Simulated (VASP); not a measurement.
Energy against volume of Sn (diamond). Computed with PBE GGA with D4 dispersion, VASP's PBE PAW potentials (set 64) (plane waves; VASP 6.6.1). Settings: 520 eV cut-off, 10×10×10 Γ-centred mesh, first-order Methfessel-Paxton smearing of 0.10 eV, potentials Sn_d.

```tsv
V (Å³/atom)	E (eV/atom)
33.190	-4.14590
34.249	-4.16002
35.308	-4.16445
36.367	-4.16101
```

### Question
Fit these four points and predict the energy of the run at 37.427 Å³/atom.

### Answer
A cubic in V^(−2/3), the third-order Birch-Murnaghan form, passes through the four points with V0 = 35.34 Å³/atom and B0 = 39 GPa, and gives -4.1512 eV/atom there. The run gave -4.1510 eV/atom, +0.2 meV/atom from the fit; all five points give B0 = 40 GPa.

The compound is Sn in the diamond structure, grey tin, stable below 13 °C. It was relaxed first.
